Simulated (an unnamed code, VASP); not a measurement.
# Y2NF2 (Y2NF2 MXene, 1 layer) in two plane-wave programs, part 2 of 2

Wanted: the spread between two codes on one cell, functional and k mesh. Of the first pair: The structure shown is the start of the unnamed-code relaxation below; VASP solves that cell, so the two are compared at the walk's first step.

VASP 6.6.1 and the unnamed code.

So far: The starting structure; the unnamed code: relaxation, PBE.

### Step 3. VASP: single point, PBE, start cell, pair 1

Level of this step: PBE; plane waves and PAW (F, Y_sv, N) (VASP).

The same cell, functional, mesh and smearing now go to VASP, with its own data sets.

Lines of VASP's logs that name or quote its potential files are left out.

The input, INCAR:

```
SYSTEM = Y2NF2
PREC = Accurate
ENCUT = 520
EDIFF = 1E-06
NELM = 120
ISMEAR = -1
SIGMA = 0.05
LREAL = .FALSE.
ALGO = Normal
GGA = PE
NBANDS = 26
LASPH = .TRUE.
LORBIT = 11
LWAVE = .FALSE.
LCHARG = .FALSE.
ISIF = 2
LDIPOL = .TRUE.
IDIPOL = 3
DIPOL = 0.5 0.5 0.5
LVHAR = .TRUE.
GGA_COMPAT = .FALSE.
NELMDL = -8
KPAR = 2
```

The input, POSCAR:

```
Y2NF2
1.0
    3.4062600000      0.0000000000      0.0000000000
   -1.7031300000      2.9499080000      0.0000000000
    0.0000000000      0.0000000000     21.9953010000
F Y N
2 2 1
Direct
    0.3333333333      0.6666666667      0.3864461778
    0.6666666667      0.3333333333      0.6135538222
    0.6666666667      0.3333333333      0.4388951531
    0.3333333333      0.6666666667      0.5611048469
    0.0000000000      0.0000000000      0.5000000000
```

The input, KPOINTS:

```
Automatic mesh
0
Gamma
12 12 1
0 0 0
```

PAW data sets: F, Y_sv and N (PBE family, release 64).

The run is started by

```
$ mpirun -np 2 vasp_std
```

Numbers of over 12 decimals in the logs are rounded to 6 here.

The program printed:

```text
[banner, memory and clock lines left out]
running    2 mpi-ranks, on    1 nodes
 distrk:  each k-point on    1 cores,    2 groups
 distr:  one band on    1 cores,    1 groups

 POSCAR found type information on POSCAR F Y N
 POSCAR found :  3 types and       5 ions
 LDA part: xc-table for (Slater+PW92), standard interpolation
 POSCAR, INCAR and KPOINTS ok, starting setup
 FFT: planning ... GRIDC
 FFT: planning ... GRID_SOFT
 FFT: planning ... GRID
 WAVECAR not read
 entering main loop
       N       E                     dE             d eps       ncg     rms          rms(c)
DAV:   1     0.351725106249E+03    0.35173E+03   -0.20330E+04  1156   0.133E+03
DAV:   2    -0.515676864373E+01   -0.35688E+03   -0.35118E+03  1254   0.356E+02
DAV:   3    -0.434041258378E+02   -0.38247E+02   -0.37996E+02  1358   0.108E+02
DAV:   4    -0.456408577406E+02   -0.22367E+01   -0.22318E+01  1772   0.223E+01
DAV:   5    -0.456837529313E+02   -0.42895E-01   -0.42884E-01  1392   0.303E+00
DAV:   6    -0.456851788317E+02   -0.14259E-02   -0.14258E-02  1512   0.463E-01
DAV:   7    -0.456852215724E+02   -0.42741E-04   -0.42740E-04  1408   0.699E-02
DAV:   8    -0.456852223919E+02   -0.81952E-06   -0.81961E-06  1360   0.112E-02    0.453E+01
DAV:   9    -0.391618709628E+02    0.65234E+01   -0.42238E+01  1148   0.324E+01    0.426E+01
DAV:  10    -0.390015487797E+02    0.16032E+00   -0.21811E+00  1344   0.818E+00    0.278E+01
DAV:  11    -0.388051388723E+02    0.19641E+00   -0.74385E-01  1392   0.537E+00    0.293E+00
DAV:  12    -0.387893235537E+02    0.15815E-01   -0.13065E-01  1336   0.164E+00    0.672E-01
DAV:  13    -0.387761487786E+02    0.13175E-01   -0.24280E-02  1374   0.839E-01    0.296E-01
DAV:  14    -0.387687041127E+02    0.74447E-02   -0.68054E-03  1414   0.452E-01    0.267E-01
[...]
DAV:  20    -0.387657675845E+02   -0.94333E-04   -0.70541E-06  1192   0.164E-02    0.463E-03
DAV:  21    -0.387659652261E+02   -0.19764E-03   -0.11309E-05  1046   0.150E-02    0.533E-03
DAV:  22    -0.387660542866E+02   -0.89060E-04   -0.73662E-06  1034   0.900E-03    0.216E-03
DAV:  23    -0.387660676668E+02   -0.13380E-04   -0.54594E-07   968   0.365E-03    0.903E-04
DAV:  24    -0.387660755362E+02   -0.78693E-05   -0.61619E-07   908   0.229E-03    0.524E-04
DAV:  25    -0.387660776644E+02   -0.21282E-05   -0.74582E-08  1006   0.143E-03    0.484E-04
DAV:  26    -0.387660803083E+02   -0.26440E-05   -0.13433E-07   890   0.106E-03    0.182E-04
DAV:  27    -0.387660810549E+02   -0.74653E-06   -0.25389E-08   940   0.913E-04
   1 F= -.38766081E+02 E0= -.38762102E+02  d E =-.795850E-02
```

Parts of OUTCAR (step 3):

```text
ion  position               nearest neighbor table
   1  0.333  0.667  0.386-   3 2.28   3 2.28   3 2.28
   2  0.667  0.333  0.614-   4 2.28   4 2.28   4 2.28
   3  0.667  0.333  0.439-   1 2.28   1 2.28   1 2.28   5 2.38   5 2.38   5 2.38   4 3.33   4 3.33
                             4 3.33
   4  0.333  0.667  0.561-   2 2.28   2 2.28   2 2.28   5 2.38   5 2.38   5 2.38   3 3.33   3 3.33
                             3 3.33
   5  0.000  0.000  0.500-   3 2.38   4 2.38   3 2.38   4 2.38   3 2.38   4 2.38

  LATTYP: Found a hexagonal cell.
 ALAT       =     3.4062600000
 C/A-ratio  =     6.4573171161

 Subroutine GETGRP returns: Found 12 space group operations
 (whereof 12 operations were pure point group operations)

The static configuration has the point symmetry D_3d.

 Found     19 irreducible k-points:

   k-points           NKPTS =     19   k-points in BZ     NKDIM =     19   number of bands    NBANDS=     26

   dimension x,y,z NGX =    28 NGY =   28 NGZ =  168
   dimension x,y,z NGXF=    56 NGYF=   56 NGZF=  336

   ENCUT  =  520.0 eV  38.22 Ry    6.18 a.u.   6.33  6.33 40.90*2*pi/ulx,y,z

   NELECT =      41.0000    total number of electrons

 k-points in reciprocal lattice and weights: Automatic mesh
   0.00000000  0.00000000  0.00000000       0.007
   0.08333333 -0.00000000  0.00000000       0.042
   0.16666667 -0.00000000  0.00000000       0.042
   0.25000000 -0.00000000  0.00000000       0.042
   0.33333333  0.00000000  0.00000000       0.042
   0.41666667 -0.00000000  0.00000000       0.042
   0.50000000 -0.00000000  0.00000000       0.021
   0.08333333  0.08333333  0.00000000       0.042
   0.16666667  0.08333333  0.00000000       0.083
[...]
0.33333333  0.25000000  0.00000000       0.083
   0.33333333  0.33333333  0.00000000       0.014

 dipolmoment           0.000000      0.000000     -0.000000 electrons x Angstroem

 average (electrostatic) potential at core
       1 -82.4556       2 -82.4556       3 -40.8356       4 -40.8356       5 -68.7971

 E-fermi :   0.2376

 k-point     1 :       0.0000    0.0000    0.0000
  band No.  band energies     occupation
    ...
     16      -7.7903      2.00000
     17      -7.7849      2.00000
     18      -4.3448      2.00000
     19      -3.2914      2.00000
     20      -3.2914      2.00000
     21       1.0556      0.00000
     22       1.5155      0.00000
     23       1.5857      0.00000
     24       1.6621      0.00000
     25       1.6621      0.00000
    ...

 k-point     2 :       0.0833   -0.0000    0.0000
  band No.  band energies     occupation
    ...
     16      -7.7809      2.00000
     17      -7.7033      2.00000
     18      -4.2731      2.00000
     19      -3.4475      2.00000
     20      -3.3127      2.00000
     21       1.2467      0.00000
     22       1.2833      0.00000
     23       1.5689      0.00000
     24       1.7307      0.00000
     25       1.8046      0.00000
    ...

 k-point     3 :       0.1667   -0.0000    0.0000
  band No.  band energies     occupation
    ...
     16      -7.7575      2.00000
     17      -7.6392      2.00000
     18      -4.1197      2.00000
     19      -3.7751      2.00000
     20      -3.3582      2.00000
     21       0.7123      0.00015
     22       1.5573      0.00000
     23       1.8427      0.00000
     24       1.9580      0.00000
     25       2.2130      0.00000
    ...

  Total        3.7460819      3.7460827      2.3612284     -0.0000000      0.0000000      0.0000000
  in kB       27.1563674     27.1563731     17.1171877     -0.0000000      0.0000000      0.0000000
  external PRESSURE =      23.8099760 kB  Pullay stress =       0.0000000 kB

  energy-cutoff  :      520.00
  volume of cell :      221.01
      direct lattice vectors                 reciprocal lattice vectors
     3.406260000  0.000000000  0.000000000     0.293577120  0.169496811  0.000000000
    -1.703130000  2.949908000  0.000000000     0.000000000  0.338993623  0.000000000
     0.000000000  0.000000000 21.995301000     0.000000000  0.000000000  0.045464256

 POSITION                                       TOTAL-FORCE (eV/Angst)
 -----------------------------------------------------------------------------------
     -0.00000      1.96661      8.50000         0.000000      0.000000     -1.051308
      1.70313      0.98330     13.49530         0.000000      0.000000      1.051308
      1.70313      0.98330      9.65363        -0.000000     -0.000000      1.037193
     -0.00000      1.96661     12.34167        -0.000000      0.000000     -1.037193
      0.00000      0.00000     10.99765        -0.000000      0.000000      0.000000
 -----------------------------------------------------------------------------------
    total drift:                                0.000000     -0.000000      0.000000

  FREE ENERGIE OF THE ION-ELECTRON SYSTEM (eV)
  ---------------------------------------------------
  free  energy   TOTEN  =       -38.7660810549 eV

  energy  without entropy=      -38.7581225549  energy(sigma->0) =      -38.76210180

 vacuum level on the upper side and lower side of the slab         2.632         2.632

 total charge
# of ion       s       p       d       f       tot
--------------------------------------------------
    1        1.737   4.384   0.000   0.000   6.121
    2        1.737   4.384   0.000   0.000   6.121
    3        2.174   6.459   1.202   0.117   9.952
    4        2.174   6.459   1.202   0.117   9.952
    5        1.242   2.438   0.000   0.000   3.681
--------------------------------------------------
tot          9.065  24.124   2.403   0.235  35.828

[... 3 further parts left out ...]
```

### Step 4. Side by side

Known differences besides the potentials themselves: the cutoff is 420 eV in the unnamed code and 520 eV in VASP. Total energies have different zeros and are not compared.

Forces (eV/Å; atoms numbered as in POSCAR):

```
atom       unnamed x, y, z          VASP x, y, z
  F1  0.000, 0.000, -1.050  0.000, 0.000, -1.051
  F2   0.000, 0.000, 1.050   0.000, 0.000, 1.051
  Y3   0.000, 0.000, 1.029   0.000, 0.000, 1.037
  Y4  0.000, 0.000, -1.029  0.000, 0.000, -1.037
  N5   0.000, 0.000, 0.000   0.000, 0.000, 0.000
```

The forces differ by 3.0 meV/Å r.m.s., which is 0.6 % of the r.m.s. force of 0.539 eV/Å (both taken over all components). Where the cell holds vacuum, a pressure given here is an average over it and none of the material.

### Step 5. The unnamed code: relaxation, PBE

This run makes the geometry at which the two programs are then compared.

The structure compared here is the end of the unnamed-code relaxation.

This is the run of step 2 again, met here at its other cell.

### Step 6. VASP: single point, PBE, cell relaxed in part, pair 2

The same cell, functional, mesh and smearing now go to VASP, with its own data sets.

Changes to INCAR since step 3:

```diff
@@ -2,3 +2,3 @@
 PREC = Accurate
-ENCUT = 520
+ENCUT = 600
 EDIFF = 1E-06
```

The input, POSCAR:

```
Y2NF2
1.0
    3.4617524408      0.0000000000      0.0000000000
   -1.7308762204      2.9979655554      0.0000000000
    0.0000000000      0.0000000000     21.9953007067
F Y N
2 2 1
Direct
    0.3333333333      0.6666666667      0.3825952680
    0.6666666667      0.3333333333      0.6174047320
    0.6666666667      0.3333333333      0.4394721957
    0.3333333333      0.6666666667      0.5605278043
    0.0000000000      0.0000000000      0.5000000000
```

KPOINTS is that of step 3.

The run is started by

```
$ mpirun -np 2 vasp_std
```

The program printed:

```text
[... set-up lines as in an earlier step ...]
 entering main loop
       N       E                     dE             d eps       ncg     rms          rms(c)
DAV:   1     0.381515505839E+03    0.38152E+03   -0.21221E+04  1092   0.148E+03
DAV:   2    -0.397120390930E+00   -0.38191E+03   -0.37586E+03  1246   0.374E+02
DAV:   3    -0.420810696511E+02   -0.41684E+02   -0.41472E+02  1230   0.115E+02
DAV:   4    -0.455996266052E+02   -0.35186E+01   -0.35112E+01  1884   0.247E+01
[...]
DAV:  24    -0.389320990605E+02   -0.33339E-05   -0.15749E-07  1008   0.124E-03    0.279E-04
DAV:  25    -0.389321023834E+02   -0.33229E-05   -0.15962E-07   898   0.123E-03    0.282E-04
DAV:  26    -0.389321031567E+02   -0.77332E-06   -0.31864E-08   974   0.680E-04
   1 F= -.38932103E+02 E0= -.38927771E+02  d E =-.866376E-02
```

Parts of OUTCAR (step 6):

```text
  Total       -0.0373607     -0.0373607     -0.1573139     -0.0000000     -0.0000000      0.0000000
  in kB       -0.2622246     -0.2622246     -1.1041422     -0.0000000     -0.0000000      0.0000000
  external PRESSURE =      -0.5428638 kB  Pullay stress =       0.0000000 kB

 POSITION                                       TOTAL-FORCE (eV/Angst)
 -----------------------------------------------------------------------------------
     -0.00000      1.99864      8.41530        -0.000000      0.000000     -0.001343
      1.73088      0.99932     13.58000         0.000000     -0.000000      0.001343
      1.73088      0.99932      9.66632         0.000000     -0.000000      0.008357
     -0.00000      1.99864     12.32898         0.000000      0.000000     -0.008357
      0.00000      0.00000     10.99765         0.000000      0.000000      0.000000
 -----------------------------------------------------------------------------------
    total drift:                                0.000000     -0.000000      0.000000

  FREE ENERGIE OF THE ION-ELECTRON SYSTEM (eV)
  ---------------------------------------------------
  free  energy   TOTEN  =       -38.9321031567 eV

  energy  without entropy=      -38.9234393922  energy(sigma->0) =      -38.92777127

[... 1 part as in an earlier step ...]

[... 2 further parts left out ...]
[key lines of the parts left out:]
E-fermi :  -0.4568
```

### Step 7. Differences

What differs besides the data sets and the points named for the pairs above, as far as they apply: the cutoff is 420 eV in the unnamed code and 600 eV in VASP; the unnamed code's pressure holds a Pulay correction, VASP's none. Total energies have different zeros and are not compared.

The two programs side by side:

```
                                   quantity  unnamed  VASP  difference
                             pressure (GPa)    0.03  -0.05       +0.08
 work function, lower of the two faces (eV)    3.17   3.20       -0.03
work function, higher of the two faces (eV)    3.17   3.20       -0.03
```

The largest component of a force difference here is 6 meV/Å. Where the cell holds vacuum, a pressure given here is an average over it and none of the material.

### Step 8. Summary of results

```
r.m.s. force difference (single point, PBE, start cell, pair 1)                                       : 0.55 % of the r.m.s. force
difference in work function, lower of the two faces (single point, PBE, cell relaxed in part, pair 2) : -0.027 eV
```

**Reading.** The r.m.s. force difference is 0.55 % of the r.m.s. force (single point, PBE, start cell, pair 1), within the 3 % picked in this series as the mark of a large difference. Such differences can come from data sets, numerical settings and the points named under the comparisons, not from the functional's error against experiment.

[Lines on the potential files, build, host, timing and source positions are cut from VASP's logs without a mark.]

[Logs are printed without paths, hosts, clocks, repeated set-up lines and the standing remarks that a program may print on its own settings, such as how far it seeks lower states.]

[Hosts, paths, dates, database ids (printed as entryN), source tags and the programs' standing remarks are cut or masked in the printed files.]

[VASP runs that did not converge can be left out without a line of their own.]
